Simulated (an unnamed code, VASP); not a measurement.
# OsBr3 in two plane-wave programs

Aim: how closely do two programs agree when they are given the same cell, functional and k mesh? Of the first pair: The structure shown is the start of the unnamed-code relaxation below; VASP solves that cell, so the two are compared at the walk's first step.

Method: plane waves, with VASP 6.6.1 beside it; LDA, in the unnamed code.

## (1) Set-up

The cell holds 8 atoms: 2 Os and 6 Br. Cell: a = 6.763 Å, b = 6.763 Å, c = 29.859 Å, α = 90.0°, β = 90.0°, γ = 120.0°. Vacuum lies along c. The height across the vacuum is the one that the program set for its solve, not the one typed.

## (2) the unnamed code: relaxation, LDA

The unnamed code runs on its default PAW (the set named soft_2) files.

The two programs are compared at the cell with which this relaxation starts, whose forces are those of its first step.

Contents of input.yaml:

```yaml
crystal:
  lattice:
    - [6.7625, 0.0, 0.0]
    - [-3.38125, 5.8564967931, 0.0]
    - [0.0, 0.0, 19.0296]
  atoms:
    - { symbol: Os, position: [0.3333333333, 0.6666666667, 0.5] }
    - { symbol: Os, position: [0.6666666667, 0.3333333333, 0.5] }
    - { symbol: Br, position: [0.36, 0.0, 0.5796023038] }
    - { symbol: Br, position: [0.0, 0.36, 0.5796023038] }
    - { symbol: Br, position: [0.64, 0.64, 0.5796023038] }
    - { symbol: Br, position: [0.64, 0.0, 0.4203976962] }
    - { symbol: Br, position: [0.0, 0.64, 0.4203976962] }
    - { symbol: Br, position: [0.36, 0.36, 0.4203976962] }
  periodic: [true, true, false]
kpoints:
  mp_grid: { grid: [6, 6, 1] }
hamiltonian:
  xc: lda
scf:
  occupations: { method: fermi_dirac, width: 0.02 }
relax:
  f_tol: 0.01
  max_steps: 80
  cell: {}
```

Command:

```
> dft run input.yaml --threads 8 --pin off --max-ram 14745MiB --backend cpu --events-out ev --progress --plain --runs-dir out
```

Numbers of over 12 decimals in the logs are rounded to 6 here.

Output:

```text
Warning: crystal.periodic: the lattice vector that does not repeat stood 0.000° off the slab's normal, 19.030 Å along it as the deck builds it. The run solves the slab on a vector along the normal, 29.859 Å long, with every atom where it was (on the deck's vector they left 16.00 Å outside them, and the widest stretch free of ions among them is 1.51 Å). A fractional position that the run reports is one of the run's ce [...]
crystal.periodic: the lattice vector that does not repeat stood 0.000° off the slab's normal, 19.030 Å along it as the deck builds it. The run solves the slab on a vector along the normal, 29.859 Å long, with every atom where it was (on the deck's vector they left 16.00 Å outside them, and the widest stretch free of ions among them is 1.51 Å). A fractional position that the run reports is one of the run's cell, which [...]
Engine: dft, aarch64-unknown-linux-gnu
Pseudopotentials: kind: paw
Pseudopotential: Os, paw, valence charge 16, recommended cutoff 420 eV (normal), Os.paw
Pseudopotential: Br, paw, valence charge 7, recommended cutoff 420 eV (normal), Br.paw
Functional definition: SPW92
  exchange = slater_x
  correlation = pw_c
Crystal: 8 atoms, lattice volume = 1182.560 Å³
Basis set: ecut = 420 eV, 23199 PW (Γ)
Bands: 45, of which v1, the nominal top of the filled ones, is band 37 counted from 1 (36 counted from 0)
Symmetry: 12 space group operations
Space group: P-31m (ITA 162), of the structure as read, at distance tolerance 1.1e-4 Å
k-points: 7 of 36
Non-local potential: Os, projectors of the file, l = 0: 3, l = 1: 2, l = 2: 2, l = 3: 1
Non-local potential: Br, projectors of the file, l = 0: 2, l = 1: 2, l = 2: 2
PAW form: soft (Blöchl's): semilocal exchange-correlation on the pseudo side does not see the compensation charge
PAW frozen core: Os, regenerated for the run's functional, and the local potential with it (the file was generated under x = pbe(κ = 0.804, μ = 0.219515), c = pbe(β = 0.066725))
PAW frozen core: Br, regenerated for the run's functional, and the local potential with it (the file was generated under x = pbe(κ = 0.804, μ = 0.219515), c = pbe(β = 0.066725))
PAW one-centre angular grid: Os, 590 points (default); XC on 64 Gauss nodes
PAW one-centre angular grid: Br, 110 points (default); XC on 64 Gauss nodes
[...]
SCF 6 converged in 8 iterations: F = -38399.846391 eV  dr2 = 7.98e-8
relax step   6: F+E_penalty+E_count = -38399.84639136 eV  Δ(F+E_penalty+E_count) = -5.097e-2 eV  max|allowed force component| = 8.096e-2 eV/Å  Δτ_max = 0.0676 Å  P = -0.173 N/m  Ω = 974.586 Å³  energy of the carried Pulay correction = +7.480e-3 eV  fix = [c, alpha, beta]  reactions: c -0.000 N/m  (8 SCF iters, dr2 threshold 8.00e-7 eV, accepted)
[...]
relax step   7: F+E_penalty+E_count = -38399.84858480 eV  Δ(F+E_penalty+E_count) = -2.193e-3 eV  max|allowed force component| = 1.629e-2 eV/Å  Δτ_max = 0.0146 Å  P = +0.039 N/m  Ω = 979.606 Å³  energy of the carried Pulay correction = +7.283e-3 eV  fix = [c, alpha, beta]  reactions: c +0.000 N/m  (7 SCF iters, dr2 threshold 4.10e-7 eV, accepted)
[...]
relax step   8: F+E_penalty+E_count = -38399.84873991 eV  Δ(F+E_penalty+E_count) = -1.551e-4 eV  max|allowed force component| = 2.621e-3 eV/Å  Δτ_max = 0.0036 Å  P = -0.014 N/m  Ω = 979.164 Å³  energy of the carried Pulay correction = +7.300e-3 eV  fix = [c, alpha, beta]  reactions: c -0.000 N/m  (7 SCF iters, dr2 threshold 1.66e-8 eV, accepted)
[...]
relax step   9: F+E_penalty+E_count = -38399.84080348 eV  Δ(F+E_penalty+E_count) = +7.936e-3 eV  max|allowed force component| = 2.171e-3 eV/Å  Δτ_max = 0.0000 Å  P = -0.017 N/m  Ω = 979.164 Å³  fix = [c, alpha, beta]  reactions: c -0.000 N/m  stress off target by 1.66e-2 N/m on what of the cell is left free  SCF on the basis re-selected at this cell (its energy is not comparable with the rows above)  (8 SCF iters)
basis re-selected at this cell: Δ(F+E_penalty+E_count) = +7.936e-3 eV, ΔP = -0.003 N/m vs the last step (what re-selecting the basis moved, of the pressure what is left beyond the Pulay correction that the steps carried, after the strain that the cell walked since its last selection, with what the two solves' SCF thresholds leave and, on support functions, any second-order correction that the steps lacked; it is no measure of the basis error at this ecutwfc). The dense FFT grid was sized anew with the basis: this SCF ran on 45×45×200 points, the steps before it on 48×48×200, so part of this shift can come from that change (see relax.cell in the input reference). [rest of the remark cut]
SCF converged after 8 iterations
Free energy (F): -38399.840803 eV
Harris-Foulkes:  -38399.840803 eV  (|F-HF|=3.27e-10)
Internal energy: -38399.815982 eV  (E = F + TS)
E sigma→0 (E₀):  -38399.828393 eV
Entropy (-TS):   -0.024821 eV (-3.103 meV/atom)
Fermi energy:    -5.285309 eV
--- Per-component energies (eV) ---
  E_band       = -1627.275305
  E_kinetic    = 1938.166548
  E_local      = -97231.207335  (includes V_loc(G=0)·N_el)
  E_nonlocal   = 440.687900
  E_hartree    = 47462.946578
  E_xc         = -2095.200515
  E_vxc        = -1194.218006  (∫ρ·V_xc dr)
  E_paw        = -30461.589708  (= ΣΔE_a)
  E_vpaw       = -506.596186  (= ΣTr[D̂ρ^β])
  E_aug_tail   = -0.000129  (compensation charges beyond the density's cutoff)
  E_ewald      = 41544.416142
  E_core_change = 1.964536  (= ΣΔE_core)
  E_smearing   = -0.024821  (= −TS)
  E_closure    = 0.000000  (closes the sum)
  Σ components = -38399.840803   (vs F -38399.840803, Δ=0.00e0)
--- Forces (eV/Å), atoms counted from 1 ---
  atom   1  Os     0.00000000     0.00000000     0.00000000
  atom   2  Os     0.00000000    -0.00000000    -0.00000000
  atom   3  Br     0.00136925    -0.00000000    -0.00217144
  atom   4  Br    -0.00068462     0.00118580    -0.00217144
  atom   5  Br    -0.00068462    -0.00118580    -0.00217144
  atom   6  Br    -0.00136925     0.00000000     0.00217144
  atom   7  Br     0.00068462    -0.00118580     0.00217144
  atom   8  Br     0.00068462     0.00118580     0.00217144
  max |Σ_I F_I| component: 2.19e-17 eV/Å
--- 2D stress c σ (N/m, compression-positive) ---
       -0.016586      -0.000000       0.000000
       -0.000000      -0.016586       0.000000
        0.000000       0.000000      -0.000000
  P = ½ c Tr σ = -0.0166 N/m
--- Relaxed structure (8 steps of the walk, 8 accepted, 1 SCFs on fresh bases) ---
  F+E_penalty+E_count = -38399.84080348 eV   max|allowed force component| = 2.171e-3 eV/Å   (the final SCF, on the basis selected at the relaxed cell)
  cell:  # Å, volume = 979.1641 Å³
    - [6.153516, 0, 0]
    - [-3.076758, 5.329101, 0]
    - [0, 0, 29.859200]
  atoms:
    - { symbol: Os, position: [0.333333, 0.666667, 0.318656] }
    - { symbol: Os, position: [0.666667, 0.333333, 0.318656] }
    - { symbol: Br, position: [0.342244, -1.4810248662833548e-19, 0.365859] }
    - { symbol: Br, position: [0, 0.342244, 0.365859] }
    - { symbol: Br, position: [0.657756, 0.657756, 0.365859] }
    - { symbol: Br, position: [0.657756, -1.4810248662833495e-19, 0.271452] }
    - { symbol: Br, position: [5.551115123125783e-17, 0.657756, 0.271452] }
    - { symbol: Br, position: [0.342244, 0.342244, 0.271452] }
```

Wall time 24 s (8 threads of Arm Neoverse V2, shared host); peak memory 2.1 GiB.

## (3) VASP: single point, LDA, start cell, pair 1

The same cell, functional (in two slightly different forms), mesh and smearing now go to VASP, with its own data sets.

Lines of VASP's logs that name or quote its potential files are left out.

Contents of INCAR:

```
SYSTEM = OsBr3
PREC = Accurate
ENCUT = 520
EDIFF = 1E-06
NELM = 120
ISMEAR = -1
SIGMA = 0.02
LREAL = .FALSE.
ALGO = Normal
GGA = CA
NBANDS = 37
LASPH = .TRUE.
LORBIT = 11
LWAVE = .FALSE.
LCHARG = .FALSE.
ISIF = 2
LDIPOL = .TRUE.
IDIPOL = 3
DIPOL = 0.5 0.5 0.319
LVHAR = .TRUE.
GGA_COMPAT = .FALSE.
NELMDL = -8
KPAR = 2
```

Contents of POSCAR:

```
OsBr3
1.0
    6.7625000000      0.0000000000      0.0000000000
   -3.3812500000      5.8564970000      0.0000000000
    0.0000000000      0.0000000000     29.8592000000
Os Br
2 6
Direct
    0.3333333049      0.6666666097      0.3186555567
    0.6666666951      0.3333333903      0.3186555567
    0.3600000000      0.0000000000      0.3693869896
    0.0000000068      0.3600000137      0.3693869896
    0.6399999932      0.6399999863      0.3693869896
    0.6400000000      0.0000000000      0.2679241239
    0.9999999932      0.6399999863      0.2679241239
    0.3600000068      0.3600000137      0.2679241239
```

Contents of KPOINTS:

```
Automatic mesh
0
Gamma
6 6 1
0 0 0
```

The projector-augmented-wave data sets are Os and Br (LDA family, release 64).

Command:

```
> mpirun -np 2 vasp_std
```

Output:

```text
[banner, memory and clock lines left out]
running    2 mpi-ranks, on    1 nodes
 distrk:  each k-point on    1 cores,    2 groups
 distr:  one band on    1 cores,    1 groups

 POSCAR found type information on POSCAR OsBr
 POSCAR found :  2 types and       8 ions
 LDA part: xc-table for (Slater(with rela. corr.)+CA(PZ))
 , standard interpolation
 POSCAR, INCAR and KPOINTS ok, starting setup
 FFT: planning ... GRIDC
 FFT: planning ... GRID_SOFT
 FFT: planning ... GRID
 WAVECAR not read
 entering main loop
       N       E                     dE             d eps       ncg     rms          rms(c)
DAV:   1     0.514524369391E+03    0.51452E+03   -0.16464E+04   518   0.106E+03
DAV:   2     0.898675005107E+02   -0.42466E+03   -0.40878E+03   844   0.193E+02
DAV:   3    -0.323853643611E+02   -0.12225E+03   -0.12167E+03   660   0.110E+02
DAV:   4    -0.376568769813E+02   -0.52715E+01   -0.51900E+01   644   0.316E+01
DAV:   5    -0.377592696454E+02   -0.10239E+00   -0.10112E+00   656   0.403E+00
DAV:   6    -0.377614140073E+02   -0.21444E-02   -0.21429E-02   639   0.629E-01
DAV:   7    -0.377614857258E+02   -0.71719E-04   -0.71716E-04   677   0.100E-01
DAV:   8    -0.377614871903E+02   -0.14645E-05   -0.14608E-05   607   0.154E-02    0.205E+01
DAV:   9    -0.365089565489E+02    0.12525E+01   -0.87888E+00   713   0.154E+01    0.864E+00
DAV:  10    -0.363076274875E+02    0.20133E+00   -0.47410E+00   648   0.148E+01    0.718E+00
DAV:  11    -0.359488813147E+02    0.35875E+00   -0.97518E-01   624   0.525E+00    0.142E+00
DAV:  12    -0.359287759076E+02    0.20105E-01   -0.10102E-01   660   0.153E+00    0.609E-01
DAV:  13    -0.359279925129E+02    0.78339E-03   -0.62347E-03   588   0.395E-01    0.451E-01
DAV:  14    -0.359276434736E+02    0.34904E-03   -0.94933E-04   644   0.113E-01    0.197E-01
[...]
DAV:  20    -0.359286883547E+02   -0.12810E-03   -0.10415E-05   550   0.885E-03    0.556E-03
DAV:  21    -0.359287350115E+02   -0.46657E-04   -0.14967E-06   487   0.425E-03    0.317E-03
DAV:  22    -0.359287691329E+02   -0.34121E-04   -0.12003E-06   445   0.299E-03    0.317E-03
DAV:  23    -0.359287761339E+02   -0.70010E-05   -0.14626E-07   412   0.141E-03    0.246E-03
DAV:  24    -0.359287811687E+02   -0.50348E-05   -0.43170E-08   359   0.953E-04    0.149E-03
DAV:  25    -0.359287851142E+02   -0.39455E-05   -0.70470E-08   373   0.876E-04    0.572E-04
DAV:  26    -0.359287871529E+02   -0.20386E-05    0.81010E-10   359   0.560E-04    0.793E-04
DAV:  27    -0.359287880462E+02   -0.89333E-06    0.19837E-08   359   0.398E-04
   1 F= -.35928788E+02 E0= -.35905743E+02  d E =-.460901E-01
```

Hardware: 2 MPI ranks of Intel Xeon Platinum 8488C (Sapphire Rapids), shared host.

OUTCAR, selected parts (step 3):

```text
ion  position               nearest neighbor table
   1  0.333  0.667  0.319-   8 2.65   4 2.65   7 2.65   5 2.65   6 2.65   3 2.65
   2  0.667  0.333  0.319-   7 2.65   5 2.65   8 2.65   4 2.65   6 2.65   3 2.65
   3  0.360  0.000  0.369-   2 2.65   1 2.65
   4  0.000  0.360  0.369-   1 2.65   2 2.65
   5  0.640  0.640  0.369-   2 2.65   1 2.65
   6  0.640  0.000  0.268-   1 2.65   2 2.65
   7  1.000  0.640  0.268-   2 2.65   1 2.65
   8  0.360  0.360  0.268-   1 2.65   2 2.65

  LATTYP: Found a hexagonal cell.
 ALAT       =     6.7625000000
 C/A-ratio  =     4.4154085028

 Subroutine GETGRP returns: Found 12 space group operations
 (whereof  6 operations were pure point group operations)

The static configuration has the point symmetry C_3v.
 The point group associated with its full space group is D_3d.

 Found      7 irreducible k-points:

   k-points           NKPTS =      7   k-points in BZ     NKDIM =      7   number of bands    NBANDS=     37

   dimension x,y,z NGX =    50 NGY =   50 NGZ =  224
   dimension x,y,z NGXF=   100 NGYF=  100 NGZF=  448

   ENCUT  =  520.0 eV  38.22 Ry    6.18 a.u.  12.57 12.57 55.52*2*pi/ulx,y,z

   NELECT =      58.0000    total number of electrons

 k-points in reciprocal lattice and weights: Automatic mesh
   0.00000000  0.00000000  0.00000000       0.028
   0.16666667  0.00000000  0.00000000       0.167
   0.33333333  0.00000000  0.00000000       0.167
   0.50000000  0.00000000  0.00000000       0.083
   0.16666667  0.16666667  0.00000000       0.167
   0.33333333  0.16666667  0.00000000       0.333
   0.33333333  0.33333333  0.00000000       0.056

 dipolmoment           0.000000      0.000000      0.000013 electrons x Angstroem

 average (electrostatic) potential at core
       1 -56.4401       2 -56.4401       3 -76.2075       4 -76.2075       5 -76.2075
       6 -76.2075       7 -76.2075       8 -76.2075

 E-fermi :  -4.2774

 k-point     1 :       0.0000    0.0000    0.0000
  band No.  band energies     occupation
    ...
     26      -4.6572      2.00000
     27      -4.6572      2.00000
     28      -4.5656      2.00000
     29      -4.3277      1.85044
     30      -4.3277      1.85044
     31      -2.7557      0.00000
     32      -2.7557      0.00000
     33      -2.5152      0.00000
     34      -2.5152      0.00000
     35      -0.9622      0.00000
    ...

 k-point     2 :       0.1667    0.0000    0.0000
  band No.  band energies     occupation
    ...
     26      -4.6763      2.00000
     27      -4.6137      2.00000
     28      -4.4705      1.99987
     29      -4.3237      1.82075
     30      -4.3104      1.67835
     31      -2.7572      0.00000
     32      -2.7457      0.00000
     33      -2.6506      0.00000
     34      -2.5397      0.00000
     35      -0.6838      0.00000
    ...

 k-point     3 :       0.3333    0.0000    0.0000
  band No.  band energies     occupation
    ...
     25      -4.9500      2.00000
     26      -4.7082      2.00000
     27      -4.6274      2.00000
     28      -4.3460      1.93728
     29      -4.2974      1.46302
     30      -4.2418      0.28928
     31      -2.8200      0.00000
     32      -2.7469      0.00000
     33      -2.6986      0.00000
     34      -2.6119      0.00000
    ...

  Total      -16.8541457    -16.8541469    -15.6882924      0.0000000      0.0000000      0.0000000
  in kB      -22.8346288    -22.8346304    -21.2550870      0.0000000      0.0000000      0.0000000
  external PRESSURE =     -22.3081154 kB  Pullay stress =       0.0000000 kB

  energy-cutoff  :      520.00
  volume of cell :     1182.56
      direct lattice vectors                 reciprocal lattice vectors
     6.762500000  0.000000000  0.000000000     0.147874307  0.085375268  0.000000000
    -3.381250000  5.856497000  0.000000000     0.000000000  0.170750536  0.000000000
     0.000000000  0.000000000 29.859200000     0.000000000  0.000000000  0.033490515

 POSITION                                       TOTAL-FORCE (eV/Angst)
 -----------------------------------------------------------------------------------
      0.00000      3.90433      9.51480         0.000000     -0.000000     -0.000000
      3.38125      1.95217      9.51480         0.000000     -0.000000     -0.000000
      2.43450      0.00000     11.02960         0.909458     -0.000000     -1.720442
     -1.21725      2.10834     11.02960        -0.454729      0.787613     -1.720442
      2.16400      3.74816     11.02960        -0.454729     -0.787613     -1.720442
      4.32800      0.00000      8.00000        -0.909458     -0.000000      1.720442
      4.59850      3.74816      8.00000         0.454729     -0.787613      1.720442
      1.21725      2.10834      8.00000         0.454729      0.787613      1.720442
 -----------------------------------------------------------------------------------
    total drift:                               -0.000000     -0.000000      0.000141

  FREE ENERGIE OF THE ION-ELECTRON SYSTEM (eV)
  ---------------------------------------------------
  free  energy   TOTEN  =       -35.9287880462 eV

  energy  without entropy=      -35.8826979449  energy(sigma->0) =      -35.90574300

 vacuum level on the upper side and lower side of the slab         1.430         1.430

 total charge
# of ion       s       p       d       tot
------------------------------------------
    1        0.438   0.374   6.030   6.842
    2        0.438   0.374   6.030   6.842
    3        1.616   3.125   0.031   4.771
    4        1.616   3.125   0.031   4.771
    5        1.616   3.125   0.031   4.771
    6        1.616   3.125   0.031   4.771
    7        1.616   3.125   0.031   4.771
    8        1.616   3.125   0.031   4.771
--------------------------------------------------
tot         10.572  19.498  12.243  42.312

[... 3 further parts left out ...]
```

This run has no spin polarisation, so a moment on Os, if there is one, isn't seen.

(Continued in part 2 of 2.)

[Lines on the potential files, build, host, timing and source positions are cut from VASP's logs without a mark.]

[Logs are printed without paths, hosts, clocks, repeated set-up lines and the standing remarks that a program may print on its own settings, such as how far it seeks lower states.]

[Hosts, paths, dates, database ids (printed as entryN), source tags and the programs' standing remarks are cut or masked in the printed files.]

[VASP runs that did not converge can be left out without a line of their own.]
